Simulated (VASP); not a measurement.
# Be3Co (Fm-3m) in VASP: notebook

The runs below take Be3Co through single point, relaxation of cell and atoms, with PBE, r2SCAN.

All numbers are computed with VASP 6.6.1; they aren't measurements. Logs are shortened: lines on timing, memory, paths and dates and some standing lists are left out, and cuts for length are marked.

### Step 1. The cell of the first run

Symmetry: Fm-3m, No. 225, cubic system. The conventional cell has a = 5.106 Å, b = 5.106 Å, c = 5.106 Å, α = 90.00°, β = 90.00°, γ = 90.00°. Within 2.9 Å of Be (site symmetry -43m) lie 10 Be at 2.21 to 2.55 Å and 4 Co at 2.21 Å. Be (site symmetry m-3m) has 8 Be at 2.21 Å and 6 Co at 2.55 Å within 2.9 Å. Within 2.9 Å of Co (site symmetry m-3m) lie 14 Be at 2.21 to 2.55 Å.

### Step 2. Single point, PBE

Contents of INCAR:

```
PREC = Accurate
ENCUT = 520
EDIFF = 1E-6
ISMEAR = 0
SIGMA = 0.1
LREAL = False
LASPH = True
NELM = 100
ALGO = Normal
ISIF = 2
LWAVE = False
LCHARG = False
GGA = PE
NBANDS = 16
```

Contents of KPOINTS:

```
regular mesh
0
Gamma
  14 14 14
```

Contents of POSCAR:

```
Be3Co
1.0
    0.0000000000      2.5528426579      2.5528426579
    2.5528426579      0.0000000000      2.5528426579
    2.5528426579      2.5528426579      0.0000000000
Be Co
3 1
Direct
    0.2500000000      0.2500000000      0.2500000000
    0.7500000000      0.7500000000      0.7500000000
    0.5000000000      0.5000000000      0.5000000000
    0.0000000000      0.0000000000      0.0000000000
```

Potentials or basis: VASP PAW PBE potentials, release 64 (Be, Co).

On the command line:

```bash
> cat potpaw_PBE.64/Be/POTCAR potpaw_PBE.64/Co/POTCAR > POTCAR
> mpirun -np 1 vasp_std > vasp.out
```

OUTCAR:

```text
PREC = Accurate
   ENCUT = 520
   EDIFF = 1E-6
   ISMEAR = 0
   LREAL = False
   LASPH = True
   NELM = 100
   ISIF = 2
   GGA = PE

 ion  position               nearest neighbor table
   1  0.250  0.250  0.250-   4 2.21   4 2.21   4 2.21   3 2.21   4 2.21   3 2.21   3 2.21   3 2.21

   2  0.750  0.750  0.750-   3 2.21   3 2.21   3 2.21   3 2.21   4 2.21   4 2.21   4 2.21   4 2.21

   3  0.500  0.500  0.500-   1 2.21   1 2.21   1 2.21   1 2.21   2 2.21   2 2.21   2 2.21   2 2.21
                             4 2.55   4 2.55   4 2.55   4 2.55   4 2.55   4 2.55
   4  0.000  0.000  0.000-   2 2.21   2 2.21   2 2.21   1 2.21   2 2.21   1 2.21   1 2.21   1 2.21
                             3 2.55   3 2.55   3 2.55   3 2.55   3 2.55   3 2.55

  LATTYP: Found a face centered cubic cell.
 ALAT       =     5.1056853158

  Lattice vectors:

 A1 = (   0.0000000000,   2.5528426579,   2.5528426579)
 A2 = (   2.5528426579,   0.0000000000,   2.5528426579)
 A3 = (   2.5528426579,   2.5528426579,   0.0000000000)

Analysis of symmetry for initial positions (statically):
=====================================================================
 Subroutine PRICEL returns:
 Original cell was already a primitive cell.

 Routine SETGRP: Setting up the symmetry group for a
 face centered cubic supercell.

 Subroutine GETGRP returns: Found 48 space group operations
 (whereof 48 operations were pure point group operations)
 out of a pool of 48 trial point group operations.

The static configuration has the point symmetry O_h .

Analysis of symmetry for dynamics (positions and initial velocities):
=====================================================================
 Subroutine PRICEL returns:
 Original cell was already a primitive cell.

 Routine SETGRP: Setting up the symmetry group for a
 face centered cubic supercell.

 Subroutine GETGRP returns: Found 48 space group operations
 (whereof 48 operations were pure point group operations)
 out of a pool of 48 trial point group operations.

The dynamic configuration has the point symmetry O_h .

 Subroutine INISYM returns: Found 48 space group operations
 (whereof 48 operations are pure point group operations),
 and found     1 'primitive' translations

----------------------------------------------------------------------------------------

                                     Primitive cell

  volume of cell :      33.2738

  direct lattice vectors                    reciprocal lattice vectors
     0.000000000  2.552842658  2.552842658    -0.195860093  0.195860093  0.195860093
     2.552842658  0.000000000  2.552842658     0.195860093 -0.195860093  0.195860093
     2.552842658  2.552842658  0.000000000     0.195860093  0.195860093 -0.195860093

  length of vectors
     3.610264709  3.610264709  3.610264709     0.339239632  0.339239632  0.339239632

  position of ions in fractional coordinates (direct lattice)
     0.250000000  0.250000000  0.250000000
     0.750000000  0.750000000  0.750000000
     0.500000000  0.500000000  0.500000000
     0.000000000  0.000000000  0.000000000

  ion indices of the primitive-cell ions
   primitive index   ion index
                 1           1
                 2           2
                 3           3
                 4           4

----------------------------------------------------------------------------------------

 KPOINTS: regular mesh

Automatic generation of k-mesh.
 Grid dimensions read from file:
 generate k-points for:   14   14   14

 Generating k-lattice:

  Cartesian coordinates                     Fractional coordinates (reciprocal lattice)
    -0.013990007  0.013990007  0.013990007     0.071428571  0.000000000  0.000000000
     0.013990007 -0.013990007  0.013990007     0.000000000  0.071428571  0.000000000
     0.013990007  0.013990007 -0.013990007     0.000000000  0.000000000  0.071428571

  Length of vectors
     0.024231402  0.024231402  0.024231402

  Shift w.r.t. Gamma in fractional coordinates (k-lattice)
     0.000000000  0.000000000  0.000000000

 Subroutine IBZKPT returns following result:
 ===========================================

 Found    104 irreducible k-points:

 Following reciprocal coordinates:
            Coordinates               Weight
  0.000000  0.000000  0.000000      1.000000
  0.071429  0.000000  0.000000      8.000000
  0.142857  0.000000  0.000000      8.000000
  0.214286  0.000000  0.000000      8.000000
  0.285714  0.000000  0.000000      8.000000
  0.357143  0.000000  0.000000      8.000000
[... 16 lines left out ...]
  0.214286  0.142857  0.000000     24.000000
  0.285714  0.142857  0.000000     24.000000
 [... further k-points ...]
   k-points           NKPTS =    104   k-points in BZ     NKDIM =    104   number of bands    NBANDS=     16
   number of dos      NEDOS =    301   number of ions     NIONS =      4
   total plane-waves  NPLWV =  21952
   dimension x,y,z NGX =    28 NGY =   28 NGZ =   28
   dimension x,y,z NGXF=    56 NGYF=   56 NGZF=   56
   ions per type =               3   1
   NGX,Y,Z   is equivalent  to a cutoff of  12.89, 12.89, 12.89 a.u.
   NGXF,Y,Z  is equivalent  to a cutoff of  25.79, 25.79, 25.79 a.u.
 SYSTEM =  unknown system
   PREC   = accura    normal or accurate (medium, high low for compatibility)
   ISTART =      0    job   : 0-new  1-cont  2-samecut
   ICHARG =      2    charge: 1-file 2-atom 10-const
   ISPIN  =      1    spin polarized calculation?
   LNONCOLLINEAR =      F non collinear calculations
   LSORBIT =      F    spin-orbit coupling
   LASPH  =      T    aspherical Exc in radial PAW
   ENCUT  =  520.0 eV  38.22 Ry    6.18 a.u.   6.71  6.71  6.71*2*pi/ulx,y,z
   NELM   =    100;   NELMIN=  2; NELMDL= -5     # of ELM steps
   EDIFF  = 0.1E-05   stopping-criterion for ELM
   LREAL  =      F    real-space projection
   EDIFFG = 0.1E-04   stopping-criterion for IOM
   NSW    =      0    number of steps for IOM
   IBRION =     -1    ionic relax: 0-MD 1-quasi-New 2-CG
   NFREE  =      0    steps in history (QN), initial steepest desc. (CG)
   ISIF   =      2    stress and relaxation
   ISYM   =      2    0-nonsym 1-usesym 2-fastsym
   POTIM  = 0.5000    time-step for ionic-motion
   TEBEG  =    0.0;   TEEND  =   0.0 temperature during run
   PSTRESS=    0.0 pullay stress
   NELECT =      15.0000    total number of electrons
   NUPDOWN=      -1.0000    fix difference up-down
   EMIN   =  10.00;   EMAX   =-10.00  energy-range for DOS
   EFERMI =   0.00;   METHOD = LEGACY
   ISMEAR =     0;   SIGMA  =   0.10  broadening in eV -4-tet -1-fermi 0-gaus
   EFERMI_NEDOS =   21; number of points for ismear=-14 and -15
   IALGO  =     38    algorithm
   IMIX   =      4    mixing-type and parameters
     AMIX     =   0.40;   BMIX     =  1.00
     AMIX_MAG =   1.60;   BMIX_MAG =  1.00
  volume/ion in A,a.u.               =       8.32        56.14
  Fermi-wavevector in a.u.,A,eV,Ry     =   1.255272  2.372120 21.438809  1.575708
  Thomas-Fermi vector in A             =   2.389037
   LORBIT       =      0    0 simple, 1 ext, 2 COOP (PROOUT), +10 PAW based schemes
   GGA     = PE    functional components
   LHFCALC =     F    Hartree Fock is set to
   AEXX    =    0.0000 exact exchange contribution
   IVDW    =     0    specifies the selected vdW correction
   LEPSILON=     F    determine dielectric tensor
   LRPA    =     F    only Hartree local field effects (RPA)
 non-spin polarized calculation
 Gauss-broadening in eV      SIGMA  =   0.10
  energy-cutoff  :      520.00
  volume of cell :       33.27
 maximum number of plane-waves:       934
   NGX = 13   NGY = 13   NGZ = 13

 number of electron      14.9999995 magnetization

 Free energy of the ion-electron system (eV)
  ---------------------------------------------------
  ext. energy  EPLUGINS =         0.00000000
  ---------------------------------------------------
  free energy    TOTEN  =       -19.17083126 eV

  energy without entropy =      -19.16259783  energy(sigma->0) =      -19.16671454

 E-fermi :   8.0525     XC(G=0): -11.6233

 val. band max:        8.0421722264   @ k =  -0.4286   0.4286   0.1429
 cond. band min:       8.0796096269   @ k =  -0.4286   0.2857   0.0000
 fundamental gap:      0.0374374005
 Fermi energy:         8.0525435083

 k-point     1 :       0.0000    0.0000    0.0000
  band No.  band energies     occupation
      1      -2.4047      2.00000
      2       5.0549      2.00000
      3       5.0549      2.00000
      4       5.0549      2.00000
      5       6.5973      2.00000
      6       6.5973      2.00000
[... 8 lines left out ...]
     15      15.6169      0.00000
     16      17.3724      0.00000

 k-point     2 :       0.0714    0.0000    0.0000
  band No.  band energies     occupation
      1      -2.3320      2.00000
      2       4.9727      2.00000
      3       5.0740      2.00000
      4       5.0740      2.00000
      5       6.5453      2.00000
      6       6.5453      2.00000
[... 8 lines left out ...]
     15      15.9939      0.00000
     16      17.4862      0.00000

 k-point     3 :       0.1429    0.0000    0.0000
  band No.  band energies     occupation
      1      -2.1146      2.00000
      2       4.7189      2.00000
      3       5.1161      2.00000
      4       5.1161      2.00000
      5       6.4305      2.00000
      6       6.4305      2.00000
[... 8 lines left out ...]
     15      16.5909      0.00000
     16      17.9354      0.00000

 k-point     4 :       0.2143    0.0000    0.0000
  band No.  band energies     occupation
      1      -1.7553      2.00000
      2       4.2728      2.00000
      3       5.1355      2.00000
      4       5.1355      2.00000
      5       6.3524      2.00000
      6       6.3524      2.00000
[... 8 lines left out ...]
     15      16.9042      0.00000
     16      18.6980      0.00000
[... 324 lines left out ...]
 k-point    22 :       0.1429    0.1429    0.0000
  band No.  band energies     occupation
      1      -2.0184      2.00000
      2       4.9886      2.00000
      3       4.9886      2.00000
      4       5.0124      2.00000
      5       6.0202      2.00000
      6       6.6644      2.00000
[... 8 lines left out ...]
     15      17.4663      0.00000
     16      17.8989      0.00000

 k-point    23 :       0.2143    0.1429    0.0000
  band No.  band energies     occupation
      1      -1.7552      2.00000
      2       4.7088      2.00000
      3       4.9728      2.00000
      4       5.1471      2.00000
      5       5.7940      2.00000
      6       6.6750      2.00000
[... 8 lines left out ...]
     15      18.1266      0.00000
     16      18.6537      0.00000

 k-point    24 :       0.2857    0.1429    0.0000
  band No.  band energies     occupation
      1      -1.3524      2.00000
      2       4.2214      2.00000
      3       4.9568      2.00000
      4       5.1530      2.00000
      5       5.7640      2.00000
      6       6.6895      2.00000
[... 8 lines left out ...]
     15      18.8235      0.00000
     16      19.6070      0.00000

 [... further k-points ...]
[... 5 lines left out ...]
  --------------------------------------------------------------------------------------
  -------------------------------------------------------------------------------------
  Total        0.0426874      0.0426874      0.0426874     -0.0000000      0.0000000      0.0000000
  in kB        2.0554539      2.0554539      2.0554539     -0.0000000      0.0000000      0.0000000
  external PRESSURE =       2.0554539 kB  Pullay stress =       0.0000000 kB

 VOLUME and BASIS-vectors are now :
 -----------------------------------------------------------------------------
  energy-cutoff  :      520.00
  volume of cell :       33.27
      direct lattice vectors                 reciprocal lattice vectors
     0.000000000  2.552842658  2.552842658    -0.195860093  0.195860093  0.195860093
     2.552842658  0.000000000  2.552842658     0.195860093 -0.195860093  0.195860093
     2.552842658  2.552842658  0.000000000     0.195860093  0.195860093 -0.195860093

 POSITION                                       TOTAL-FORCE (eV/Angst)
 -----------------------------------------------------------------------------------
      1.27642      1.27642      1.27642         0.000000     -0.000000     -0.000000
      3.82926      3.82926      3.82926         0.000000      0.000000      0.000000
      2.55284      2.55284      2.55284        -0.000000     -0.000000     -0.000000
      0.00000      0.00000      0.00000        -0.000000     -0.000000     -0.000000
 -----------------------------------------------------------------------------------
    total drift:                               -0.000000     -0.000000      0.000000

  FREE ENERGIE OF THE ION-ELECTRON SYSTEM (eV)
  ---------------------------------------------------
  free  energy   TOTEN  =       -19.1708312604 eV

  energy  without entropy=      -19.1625978268  energy(sigma->0) =      -19.16671454
```

Run time: 34 s. Hardware: 1 thread of AMD EPYC 9R45 (Zen 5), shared host; peak memory 0.16 GiB.

What came out:

* Free energy: -19.1708 eV
* Pressure: 0.2 GPa

(Continued in part 2 of 2.)
